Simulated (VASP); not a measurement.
A convergence study with VASP on PbF₂ (fluorite): a few settings are varied, all else stays as given below, so the limit is that of these other settings. The cell's lengths are 1 % over those of the tabulated start and one atom is moved, so it is off equilibrium.

```yaml
crystal:
  lattice:
    - [0.00000, 2.99970, 2.99970]
    - [2.99970, 0.00000, 2.99970]
    - [2.99970, 2.99970, 0.00000]
  atoms:
    - { symbol: Pb, position: [0.00000, 0.00000, 0.00000] }
    - { symbol: F, position: [0.25000, 0.25000, 0.25000] }
    - { symbol: F, position: [0.73990, 0.76010, 0.76010] }
```

The numbers are results of PBE GGA, VASP's PBE PAW potentials (set 64) (plane waves; VASP), not measurements. The last row used: ADDGRID = .TRUE., 600 eV cut-off, 7×7×7 Γ-centred mesh, Gaussian smearing of 0.050 eV, potentials Pb_d F.

Unless said otherwise, spin-orbit coupling is left out, though it shifts the bands of the heavy elements here. Gaps are read on the run's mesh, which can miss a band edge.

```tsv
setting	E (eV/atom)	pressure (GPa)	largest force (eV/Å)	gap on the mesh (eV)	plane waves
ADDGRID = unset, ENCUT = 300, PREC = Low	-4.8855	-48.16	0.129	4.562	646
ADDGRID = unset, ENCUT = 300, PREC = Normal	-4.8843	-48.21	0.143	4.561	646
ADDGRID = .TRUE., ENCUT = 300, PREC = Normal	-4.8842	-48.21	0.140	4.561	646
ADDGRID = .TRUE., ENCUT = 300, PREC = Accurate	-4.8802	-48.13	0.134	4.561	646
ADDGRID = unset, ENCUT = 400, PREC = Low	___	___	___	4.451	990
ADDGRID = unset, ENCUT = 400, PREC = Normal	-4.7920	-6.88	0.131	4.451	990
ADDGRID = .TRUE., ENCUT = 400, PREC = Normal	-4.7920	-6.88	0.131	4.451	990
ADDGRID = .TRUE., ENCUT = 400, PREC = Accurate	-4.7919	-6.89	0.131	4.451	990
ADDGRID = unset, ENCUT = 500, PREC = Low	-4.7838	-0.21	0.125	4.433	1383
ADDGRID = unset, ENCUT = 500, PREC = Normal	-4.7823	-0.26	0.137	4.433	1383
ADDGRID = .TRUE., ENCUT = 500, PREC = Normal	-4.7823	-0.27	0.137	4.433	1383
ADDGRID = .TRUE., ENCUT = 500, PREC = Accurate	___	-0.27	0.137	4.433	1383
ADDGRID = unset, ENCUT = 600, PREC = Low	-4.7850	-0.10	0.125	4.434	1823
ADDGRID = unset, ENCUT = 600, PREC = Normal	-4.7834	-0.15	0.137	4.434	1823
ADDGRID = .TRUE., ENCUT = 600, PREC = Normal	-4.7834	-0.15	0.137	4.434	1823
ADDGRID = .TRUE., ENCUT = 600, PREC = Accurate	-4.7834	-0.15	0.137	4.434	1823
```

Question: Some entries are withheld; supply them.

Answer: 
- ADDGRID = unset, ENCUT = 400, PREC = Low, E (eV/atom): -4.7935
- ADDGRID = unset, ENCUT = 400, PREC = Low, pressure (GPa): -6.83
- ADDGRID = unset, ENCUT = 400, PREC = Low, largest force (eV/Å): 0.119
- ADDGRID = .TRUE., ENCUT = 500, PREC = Accurate, E (eV/atom): -4.7822

Left out are rungs that failed or repeat a setting and relaxations that didn't move; long series are thinned to 24 rows.

The compound is PbF2 in the fluorite structure, the β form. The cell was not relaxed at this level, it is distorted from the ideal structure.
